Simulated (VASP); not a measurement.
# IrOs (Pm-3m) in VASP: a series of runs

IrOs is run at these levels: r2SCAN; tasks: single point.

All numbers are computed with VASP 6.6.1; they aren't measurements. Logs are shortened: lines on timing, memory, paths and dates and some standing lists are left out, and cuts for length are marked.

## (1) The cell of the first run

The structure is cubic, space group Pm-3m (No. 221). Conventional cell: a = 3.067 Å, b = 3.067 Å, c = 3.067 Å, α = 90.00°, β = 90.00°, γ = 90.00°. Within 3.5 Å of Os (site symmetry m-3m) lie 8 Ir at 2.66 Å and 6 Os at 3.07 Å. Ir (site symmetry m-3m) has 8 Os at 2.66 Å and 6 Ir at 3.07 Å within 3.5 Å.

## (2) Single point, r2SCAN

The input, POSCAR:

```
IrOs
1.0
    3.0665325532      0.0000000000      0.0000000000
    0.0000000000      3.0665325532      0.0000000000
    0.0000000000      0.0000000000      3.0665325532
Os Ir
1 1
Direct
    0.5000000000      0.5000000000      0.5000000000
    0.0000000000      0.0000000000      0.0000000000
```

The input, INCAR.step1:

```
SYSTEM = IrOs
PREC     = Accurate       ! precision mode
ENCUT    = 620            ! plane-wave cutoff, eV
ISMEAR   = 0              ! smearing method
SIGMA    = 0.1            ! smearing width, eV
LREAL    = .FALSE.        ! projectors in reciprocal space
LASPH    = .TRUE.         ! aspherical terms in the spheres
NELM     = 120            ! most SCF steps
NBANDS   = 24             ! bands
GGA      = PE             ! functional
ALGO     = Normal         ! electronic algorithm
EDIFF    = 1E-5           ! SCF threshold, eV
LWAVE    = .TRUE.         ! write WAVECAR
LCHARG   = .FALSE.        ! write CHGCAR
GGA_COMPAT= .FALSE.
```

The input, INCAR.step2:

```
SYSTEM = IrOs
PREC     = Accurate       ! precision mode
ENCUT    = 620            ! plane-wave cutoff, eV
EDIFF    = 1E-6           ! SCF threshold, eV
ISMEAR   = 0              ! smearing method
SIGMA    = 0.1            ! smearing width, eV
LREAL    = .FALSE.        ! projectors in reciprocal space
LASPH    = .TRUE.         ! aspherical terms in the spheres
NELM     = 120            ! most SCF steps
ALGO     = Normal         ! electronic algorithm
ISIF     = 2              ! what is computed and relaxed
LWAVE    = .FALSE.        ! write WAVECAR
LCHARG   = .TRUE.         ! write CHGCAR
METAGGA  = R2SCAN         ! meta-GGA
LMIXTAU  = .TRUE.       
LELF     = .TRUE.         ! ELF
LVHAR    = .TRUE.       
NBANDS   = 24             ! bands
ISTART   = 1            
GGA_COMPAT= .FALSE.
```

The input, KPOINTS:

```
regular mesh
0
G
  6 6 6
  0 0 0
```

Potentials or basis: VASP PAW PBE potentials, release 64 (Os_sv_GW, Ir_sv_GW).

Started as:

```bash
cat potpaw_PBE.64/Os_sv_GW/POTCAR potpaw_PBE.64/Ir_sv_GW/POTCAR > POTCAR
cp INCAR.step1 INCAR
mpirun -np 1 vasp_std > vasp.out
cp INCAR.step2 INCAR
mpirun -np 1 vasp_std > vasp.out
```

OUTCAR:

```text
SYSTEM = IrOs
   PREC = Accurate
   ENCUT = 620
   EDIFF = 1E-6
   ISMEAR = 0
   LREAL = .FALSE.
   LASPH = .TRUE.
   NELM = 120
   ISIF = 2
   METAGGA = R2SCAN
   ISTART = 1

 ion  position               nearest neighbor table
   1  0.500  0.500  0.500-   2 2.66   2 2.66   2 2.66   2 2.66   2 2.66   2 2.66   2 2.66   2 2.66

   2  0.000  0.000  0.000-   1 2.66   1 2.66   1 2.66   1 2.66   1 2.66   1 2.66   1 2.66   1 2.66

  LATTYP: Found a simple cubic cell.
 ALAT       =     3.0665325532

  Lattice vectors:

 A1 = (   3.0665325532,   0.0000000000,   0.0000000000)
 A2 = (   0.0000000000,   3.0665325532,   0.0000000000)
 A3 = (   0.0000000000,   0.0000000000,   3.0665325532)

Analysis of symmetry for initial positions (statically):
=====================================================================
 Subroutine PRICEL returns:
 Original cell was already a primitive cell.

 Routine SETGRP: Setting up the symmetry group for a
 simple cubic supercell.

 Subroutine GETGRP returns: Found 48 space group operations
 (whereof 48 operations were pure point group operations)
 out of a pool of 48 trial point group operations.

The static configuration has the point symmetry O_h .

Analysis of symmetry for dynamics (positions and initial velocities):
=====================================================================
 Subroutine PRICEL returns:
 Original cell was already a primitive cell.

 Routine SETGRP: Setting up the symmetry group for a
 simple cubic supercell.

 Subroutine GETGRP returns: Found 48 space group operations
 (whereof 48 operations were pure point group operations)
 out of a pool of 48 trial point group operations.

The dynamic configuration has the point symmetry O_h .

 Subroutine INISYM returns: Found 48 space group operations
 (whereof 48 operations are pure point group operations),
 and found     1 'primitive' translations

----------------------------------------------------------------------------------------

                                     Primitive cell

  volume of cell :      28.8365

  direct lattice vectors                    reciprocal lattice vectors
     3.066532553  0.000000000  0.000000000     0.326101218  0.000000000  0.000000000
     0.000000000  3.066532553  0.000000000     0.000000000  0.326101218  0.000000000
     0.000000000  0.000000000  3.066532553     0.000000000  0.000000000  0.326101218

  length of vectors
     3.066532553  3.066532553  3.066532553     0.326101218  0.326101218  0.326101218

  position of ions in fractional coordinates (direct lattice)
     0.500000000  0.500000000  0.500000000
     0.000000000  0.000000000  0.000000000

  ion indices of the primitive-cell ions
   primitive index   ion index
                 1           1
                 2           2

----------------------------------------------------------------------------------------

 KPOINTS: regular mesh

Automatic generation of k-mesh.
 Grid dimensions read from file:
 generate k-points for:    6    6    6

 Generating k-lattice:

  Cartesian coordinates                     Fractional coordinates (reciprocal lattice)
     0.054350203  0.000000000  0.000000000     0.166666667  0.000000000  0.000000000
     0.000000000  0.054350203  0.000000000     0.000000000  0.166666667  0.000000000
     0.000000000  0.000000000  0.054350203     0.000000000  0.000000000  0.166666667

  Length of vectors
     0.054350203  0.054350203  0.054350203

  Shift w.r.t. Gamma in fractional coordinates (k-lattice)
     0.000000000  0.000000000  0.000000000

 Subroutine IBZKPT returns following result:
 ===========================================

 Found     20 irreducible k-points:

 Following reciprocal coordinates:
            Coordinates               Weight
  0.000000  0.000000  0.000000      1.000000
  0.166667  0.000000  0.000000      6.000000
  0.333333  0.000000  0.000000      6.000000
  0.500000  0.000000  0.000000      3.000000
  0.166667  0.166667  0.000000     12.000000
  0.333333  0.166667  0.000000     24.000000
[... 12 lines left out ...]
  0.500000  0.500000  0.333333      6.000000
  0.500000  0.500000  0.500000      1.000000
   k-points           NKPTS =     20   k-points in BZ     NKDIM =     20   number of bands    NBANDS=     24
   number of dos      NEDOS =    301   number of ions     NIONS =      2
   total plane-waves  NPLWV =  21952
   dimension x,y,z NGX =    28 NGY =   28 NGZ =   28
   dimension x,y,z NGXF=    56 NGYF=   56 NGZF=   56
   ions per type =               1   1
   NGX,Y,Z   is equivalent  to a cutoff of  15.18, 15.18, 15.18 a.u.
   NGXF,Y,Z  is equivalent  to a cutoff of  30.36, 30.36, 30.36 a.u.
 SYSTEM =  IrOs
   PREC   = accura    normal or accurate (medium, high low for compatibility)
   ISTART =      1    job   : 0-new  1-cont  2-samecut
   ICHARG =      0    charge: 1-file 2-atom 10-const
   ISPIN  =      1    spin polarized calculation?
   LNONCOLLINEAR =      F non collinear calculations
   LSORBIT =      F    spin-orbit coupling
   LASPH  =      T    aspherical Exc in radial PAW
   ENCUT  =  620.0 eV  45.57 Ry    6.75 a.u.   6.23  6.23  6.23*2*pi/ulx,y,z
   NELM   =    120;   NELMIN=  2; NELMDL=  0     # of ELM steps
   EDIFF  = 0.1E-05   stopping-criterion for ELM
   LREAL  =      F    real-space projection
   EDIFFG = 0.1E-04   stopping-criterion for IOM
   NSW    =      0    number of steps for IOM
   IBRION =     -1    ionic relax: 0-MD 1-quasi-New 2-CG
   NFREE  =      0    steps in history (QN), initial steepest desc. (CG)
   ISIF   =      2    stress and relaxation
   ISYM   =      2    0-nonsym 1-usesym 2-fastsym
   POTIM  = 0.5000    time-step for ionic-motion
   TEBEG  =    0.0;   TEEND  =   0.0 temperature during run
   PSTRESS=    0.0 pullay stress
   NELECT =      33.0000    total number of electrons
   NUPDOWN=      -1.0000    fix difference up-down
   EMIN   =  10.00;   EMAX   =-10.00  energy-range for DOS
   EFERMI =   0.00;   METHOD = LEGACY
   ISMEAR =     0;   SIGMA  =   0.10  broadening in eV -4-tet -1-fermi 0-gaus
   EFERMI_NEDOS =   21; number of points for ismear=-14 and -15
   IALGO  =     38    algorithm
   IMIX   =      4    mixing-type and parameters
     AMIX     =   0.40;   BMIX     =  1.00
     AMIX_MAG =   1.60;   BMIX_MAG =  1.00
  volume/ion in A,a.u.               =      14.42        97.30
  Fermi-wavevector in a.u.,A,eV,Ry     =   1.712374  3.235917 39.895328  2.932224
  Thomas-Fermi vector in A             =   2.790315
   LORBIT       =      0    0 simple, 1 ext, 2 COOP (PROOUT), +10 PAW based schemes
   METAGGA = R2SCAN    functional components
   LHFCALC =     F    Hartree Fock is set to
   AEXX    =    0.0000 exact exchange contribution
   IVDW    =     0    specifies the selected vdW correction
   LEPSILON=     F    determine dielectric tensor
   LRPA    =     F    only Hartree local field effects (RPA)
 non-spin polarized calculation
 Gauss-broadening in eV      SIGMA  =   0.10
  energy-cutoff  :      620.00
  volume of cell :       28.84
 maximum number of plane-waves:      1064
 NGX is ok and might be reduce to    28
   NGX = 13   NGY = 13   NGZ = 13

 number of electron      33.0000000 magnetization

 Free energy of the ion-electron system (eV)
  ---------------------------------------------------
  ext. energy  EPLUGINS =         0.00000000
  ---------------------------------------------------
  free energy    TOTEN  =      -105.28793782 eV

  energy without entropy =     -105.26433850  energy(sigma->0) =     -105.27613816

 E-fermi :  12.6919     XC(G=0): -15.7768

 val. band max:       12.6875577857   @ k =   0.3333   0.1667   0.1667
 cond. band min:      12.7111047445   @ k =   0.3333   0.3333   0.1667
 fundamental gap:      0.0235469588
 Fermi energy:        12.6918753301

 k-point     1 :       0.0000    0.0000    0.0000
  band No.  band energies     occupation
      1     -81.9140      2.00000
      2     -75.9772      2.00000
      3     -38.1483      2.00000
      4     -38.1483      2.00000
      5     -38.1483      2.00000
      6     -34.6330      2.00000
[... 16 lines left out ...]
     23      28.8449      0.00000
     24      29.2330      0.00000

 k-point     2 :       0.1667    0.0000    0.0000
  band No.  band energies     occupation
      1     -81.9124      2.00000
      2     -75.9757      2.00000
      3     -38.1734      2.00000
      4     -38.1391      2.00000
      5     -38.1391      2.00000
      6     -34.6864      2.00000
[... 16 lines left out ...]
     23      29.7641      0.00000
     24      30.2983      0.00000

 k-point     3 :       0.3333    0.0000    0.0000
  band No.  band energies     occupation
      1     -81.9098      2.00000
      2     -75.9730      2.00000
      3     -38.2235      2.00000
      4     -38.1206      2.00000
      5     -38.1206      2.00000
      6     -34.7928      2.00000
[... 16 lines left out ...]
     23      29.1984      0.00000
     24      30.6327      0.00000

 k-point     4 :       0.5000    0.0000    0.0000
  band No.  band energies     occupation
      1     -81.9087      2.00000
      2     -75.9719      2.00000
      3     -38.2484      2.00000
      4     -38.1115      2.00000
      5     -38.1115      2.00000
      6     -34.8456      2.00000
[... 16 lines left out ...]
     23      31.7822      0.00000
     24      31.7822      0.00000

 k-point     5 :       0.1667    0.1667    0.0000
  band No.  band energies     occupation
      1     -81.9114      2.00000
      2     -75.9744      2.00000
      3     -38.1830      2.00000
      4     -38.1553      2.00000
      5     -38.1315      2.00000
      6     -34.7058      2.00000
[... 343 lines left out ...]
 k-point    18 :       0.5000    0.3333    0.3333
  band No.  band energies     occupation
      1     -81.9020      2.00000
      2     -75.9618      2.00000
      3     -38.2514      2.00000
      4     -38.2172      2.00000
      5     -38.1976      2.00000
      6     -34.7926      2.00000
[... 16 lines left out ...]
     23      24.9903      0.00000
     24      25.1635      0.00000

 k-point    19 :       0.5000    0.5000    0.3333
  band No.  band energies     occupation
      1     -81.9010      2.00000
      2     -75.9602      2.00000
      3     -38.2423      2.00000
      4     -38.2423      2.00000
      5     -38.1946      2.00000
      6     -34.7981      2.00000
[... 16 lines left out ...]
     23      25.3752      0.00000
     24      25.4948      0.00000

 k-point    20 :       0.5000    0.5000    0.5000
  band No.  band energies     occupation
      1     -81.9004      2.00000
      2     -75.9591      2.00000
      3     -38.2265      2.00000
      4     -38.2265      2.00000
      5     -38.2265      2.00000
      6     -34.8129      2.00000
[... 16 lines left out ...]
     23      23.5867      0.00000
     24      24.1621      0.00000

------------------------ aborting loop because EDIFF is reached ----------------------------------------

  FORCE on cell =-STRESS in cart. coord.  units (eV):
  Direction    XX          YY          ZZ          XY          YZ          ZX
  --------------------------------------------------------------------------------------
  -------------------------------------------------------------------------------------
  Total        0.7270264      0.7270264      0.7270264      0.0000000      0.0000000      0.0000000
  in kB       40.3941088     40.3941088     40.3941088      0.0000000      0.0000000      0.0000000
  external PRESSURE =      40.3941088 kB  Pullay stress =       0.0000000 kB

 VOLUME and BASIS-vectors are now :
 -----------------------------------------------------------------------------
  energy-cutoff  :      620.00
  volume of cell :       28.84
      direct lattice vectors                 reciprocal lattice vectors
     3.066532553  0.000000000  0.000000000     0.326101218  0.000000000  0.000000000
     0.000000000  3.066532553  0.000000000     0.000000000  0.326101218  0.000000000
     0.000000000  0.000000000  3.066532553     0.000000000  0.000000000  0.326101218

 POSITION                                       TOTAL-FORCE (eV/Angst)
 -----------------------------------------------------------------------------------
      1.53327      1.53327      1.53327         0.000000      0.000000      0.000000
      0.00000      0.00000      0.00000         0.000000      0.000000      0.000000
 -----------------------------------------------------------------------------------
    total drift:                               -0.000000      0.000000      0.000000

  FREE ENERGIE OF THE ION-ELECTRON SYSTEM (eV)
  ---------------------------------------------------
  free  energy   TOTEN  =      -105.2879378169 eV

  energy  without entropy=     -105.2643384977  energy(sigma->0) =     -105.27613816
```

Run time: 41 s. Hardware: 1 thread of Intel Xeon 6975P-C (Granite Rapids), shared host; peak memory 0.18 GiB.

What came out:

```
Free energy            : -105.2879 eV
Pressure               : 4.0 GPa
Band gap on the k mesh : zero (an odd number of electrons rules out a gap without spin polarisation)
```

Levels at points of the mesh, in eV from the Fermi level:
| k point | band 12 | band 13 | band 14 | band 15 | band 16 | band 17 | band 18 | band 19 | band 20 | band 21 |
| --- | --- | --- | --- | --- | --- | --- | --- | --- | --- | --- |
| (0.00, 0.00, 0.00) | -3.68 | -3.68 | -3.68 | -0.32 | -0.32 | 2.09 | 2.09 | 2.09 | 8.19 | 8.19 |
| (0.50, 0.00, 0.00) | -4.41 | -3.07 | -3.07 | -2.49 | -2.49 | -1.63 | -0.79 | 0.57 | 1.53 | 15.36 |
| (0.50, 0.50, 0.00) | -5.71 | -0.72 | -0.25 | -0.24 | -0.18 | -0.18 | 0.81 | 2.87 | 2.87 | 8.99 |
| (0.50, 0.50, 0.50) | -4.80 | -4.80 | -4.80 | -0.13 | -0.13 | 0.93 | 0.93 | 5.60 | 6.54 | 10.89 |

Caveat: the cell stands under pressure; the PAW data sets were made with another functional, which shifts forces and pressure a little; spin-orbit coupling is left out, which moves the levels of the heavy elements.

## (3) Single point, r2SCAN

This run uses another cell than the first one, of 14.62 Å³/atom.

The input, POSCAR:

```
IrOs
1.0
    3.0805768534      0.0000000000      0.0000000000
    0.0000000000      3.0805768534      0.0000000000
    0.0000000000      0.0000000000      3.0805768534
Os Ir
1 1
Direct
    0.5000000000      0.5000000000      0.5000000000
    0.0000000000      0.0000000000      0.0000000000
```

The input, INCAR.step1:

```
SYSTEM = IrOs
PREC = Accurate
ENCUT = 620
ISMEAR = 0
SIGMA = 0.1
LREAL = .False.
LASPH = .True.
NELM = 120
NBANDS = 24
GGA = PE
ALGO = Normal
EDIFF = 1E-5
LWAVE = .True.
LCHARG = .False.
GGA_COMPAT = .False.
```

The input, INCAR.step2:

```
SYSTEM = IrOs
PREC = Accurate
ENCUT = 620
EDIFF = 1E-6
ISMEAR = 0
SIGMA = 0.1
LREAL = .False.
LASPH = .True.
NELM = 120
ALGO = Normal
ISIF = 2
LWAVE = .False.
LCHARG = .False.
METAGGA = R2SCAN
LMIXTAU = .True.
NBANDS = 24
ISTART = 1
GGA_COMPAT = .False.
```

The input, KPOINTS:

```
Automatic mesh
0
Gamma
  6 6 6
  0 0 0
```

Potentials or basis: VASP PAW PBE potentials, release 64 (Os_sv_GW, Ir_sv_GW).

Started as:

```bash
cat potpaw_PBE.64/Os_sv_GW/POTCAR potpaw_PBE.64/Ir_sv_GW/POTCAR > POTCAR
cp INCAR.step1 INCAR
mpirun -np 1 vasp_std > vasp.out
cp INCAR.step2 INCAR
mpirun -np 1 vasp_std > vasp.out
```

Run time: 49 s. Hardware: 1 thread of AMD EPYC 9R45 (Zen 5), shared host; peak memory 0.15 GiB.

Results (log left out):

* Free energy: -105.2931 eV
* Pressure: -1.0 GPa
* Band gap on the k mesh: zero (an odd number of electrons rules out a gap without spin polarisation)

Levels at points of the mesh, in eV from the Fermi level:
```tsv
k point	band 13	band 14	band 15	band 16	band 17	band 18	band 19	band 20
(0.00, 0.00, 0.00)	-3.60	-3.60	-0.30	-0.30	2.05	2.05	2.05	8.13
(0.50, 0.00, 0.00)	-3.01	-3.01	-2.44	-2.44	-1.60	-0.77	0.55	1.50
(0.50, 0.50, 0.00)	-0.71	-0.24	-0.24	-0.17	-0.17	0.79	2.80	2.80
(0.50, 0.50, 0.50)	-4.71	-4.71	-0.13	-0.13	0.91	0.91	5.52	6.44
```

Caveat: the PAW data sets were made with another functional, which shifts forces and pressure a little; spin-orbit coupling is left out, which moves the levels of the heavy elements.

The gap in the log of VASP goes by the Fermi energy; the results here count the filled bands.